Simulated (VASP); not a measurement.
Calculation: PBEsol GGA, VASP's PBE PAW potentials (set 64) (plane waves; VASP 6.6.1).

A VASP calculation is set up with these files.

**POSCAR**
```
SnS2
1
    1.8256807167    -3.1621720361    -0.0000000000
    1.8256807167     3.1621720361     0.0000000000
    0.0000000000     0.0000000000     6.0159356862
Sn S
1 2
Direct
  0.0000000000   0.0000000000   0.0000000000
  0.3333330000   0.6666670000   0.2448787866
  0.6666670000   0.3333330000   0.7551212134
```

### INCAR
```
ALGO=Normal
EDIFF=1E-6
EDIFFG=-0.02
ENCUT=500
GGA=PS
IBRION=2
ISIF=3
ISMEAR=0
LASPH=T
LCHARG=F
LMAXMIX=4
LREAL=F
LWAVE=F
NELM=100
NSW=40
PREC=Accurate
SIGMA=0.05
SYSTEM=SnS2
```

### KPOINTS
```
Automatic mesh
0
Gamma
7 7 4
0 0 0
```

POTCAR, in this order: Sn_d S (PBE.64 set). Program: vasp_std.

The resulting files:

OSZICAR:
```
       N       E                     dE             d eps       ncg     rms          rms(c)
DAV:   1     0.196681623383E+03    0.19668E+03   -0.12646E+04   961   0.176E+03
DAV:   2     0.728820601495E+01   -0.18939E+03   -0.18569E+03  1025   0.398E+02
DAV:   3    -0.140956896423E+02   -0.21384E+02   -0.20715E+02  1238   0.124E+02
DAV:   4    -0.147110878564E+02   -0.61540E+00   -0.61476E+00  1198   0.225E+01
DAV:   5    -0.147281055583E+02   -0.17018E-01   -0.17016E-01  1479   0.365E+00    0.851E+00
DAV:   6    -0.143065899369E+02    0.42152E+00   -0.99497E-01  1404   0.122E+01    0.592E+00
DAV:   7    -0.142725804275E+02    0.34010E-01   -0.27306E-01  1258   0.408E+00    0.154E+00
DAV:   8    -0.142696721318E+02    0.29083E-02   -0.28253E-02  1292   0.181E+00    0.618E-01
DAV:   9    -0.142696587239E+02    0.13408E-04   -0.19749E-03  1208   0.371E-01    0.131E-01
DAV:  10    -0.142696569407E+02    0.17832E-05   -0.27014E-04  1371   0.125E-01    0.754E-02
DAV:  11    -0.142696800659E+02   -0.23125E-04   -0.44884E-05  1155   0.436E-02    0.127E-02
DAV:  12    -0.142696812759E+02   -0.12101E-05   -0.20838E-06  1139   0.120E-02    0.112E-02
DAV:  13    -0.142696824072E+02   -0.11312E-05   -0.21095E-06   914   0.121E-02    0.198E-03
DAV:  14    -0.142696824135E+02   -0.63105E-08   -0.14194E-07   710   0.329E-03
   1 F= -.14269682E+02 E0= -.14269682E+02  d E =-.142697E+02
```

**OUTCAR**
```
------------------------ aborting loop because EDIFF is reached ----------------------------------------
  FORCE on cell =-STRESS in cart. coord.  units (eV):
  Direction    XX          YY          ZZ          XY          YZ          ZX
  --------------------------------------------------------------------------------------
  Total       -0.0041506     -0.0041506      0.0255817     -0.0000000      0.0000000      0.0000000
  in kB       -0.0957377     -0.0957377      0.5900610     -0.0000000      0.0000000      0.0000000
  external PRESSURE =       0.1328619 kB  Pullay stress =       0.0000000 kB
  volume of cell :       69.46
      direct lattice vectors                 reciprocal lattice vectors
     1.825680717 -3.162172036  0.000000000     0.273870450 -0.158119164  0.000000000
     1.825680717  3.162172036  0.000000000     0.273870450  0.158119164  0.000000000
     0.000000000  0.000000000  6.015935686     0.000000000  0.000000000  0.166225181
  FREE ENERGIE OF THE ION-ELECTRON SYSTEM (eV)
  ---------------------------------------------------
  free  energy   TOTEN  =       -14.2696824135 eV

  energy  without entropy=      -14.2696824135  energy(sigma->0) =      -14.26968241

 reached required accuracy - stopping structural energy minimisation
```
(Selected blocks of OUTCAR.)

### OUTCAR
```
 val. band max:        4.2475149612   @ k =   0.1429  -0.0000   0.2500

 cond. band min:       5.7412443118   @ k =  -0.0000   0.4286   0.2500


 Fermi energy:         4.4674766909

 k-point     1 :       0.0000    0.0000    0.0000
  band No.  band energies     occupation
      1     -16.4788      2.00000
      2     -16.4788      2.00000
      3     -16.4360      2.00000
      4     -16.4076      2.00000
      5     -16.4076      2.00000
      6      -9.4133      2.00000
      7      -7.3878      2.00000
      8      -1.2510      2.00000
      9       3.7279      2.00000
     10       3.7279      2.00000
     11       4.0354      2.00000
     12       4.0354      2.00000
     13       4.2462      2.00000
     14       6.2234      0.00000
     15       7.9054      0.00000
     16       9.7038      0.00000
     17       9.7038      0.00000

 k-point     2 :       0.1429   -0.0000    0.0000
  band No.  band energies     occupation
      1     -16.4919      2.00000
      2     -16.4672      2.00000
      3     -16.4272      2.00000
      4     -16.4149      2.00000
      5     -16.4063      2.00000
      6      -9.1843      2.00000
      7      -7.2297      2.00000
      8      -1.2128      2.00000
      9       2.1927      2.00000
     10       3.1157      2.00000
     11       3.2095      2.00000
     12       4.2331      2.00000
     13       4.2381      2.00000
     14       7.1076      0.00000
     15       8.6662      0.00000
     16       9.5603      0.00000
     17      10.1060      0.00000

 k-point     3 :       0.2857   -0.0000    0.0000
  band No.  band energies     occupation
      1     -16.5260      2.00000
      2     -16.4499      2.00000
      3     -16.4344      2.00000
      4     -16.3993      2.00000
      5     -16.3945      2.00000
      6      -8.5373      2.00000
      7      -6.8866      2.00000
      8      -1.5296      2.00000
      9       0.6488      2.00000
     10       1.9378      2.00000
     11       2.3524      2.00000
...
```

Without a dispersion term in the relaxation, distances and binding between the weakly bound layers, chains or molecules are unreliable, and so is what depends on them. Unless said otherwise, spin-orbit coupling is left out, though it shifts the bands of the heavy elements here.

The compound is SnS2 in the 1T layered structure. It was relaxed first.
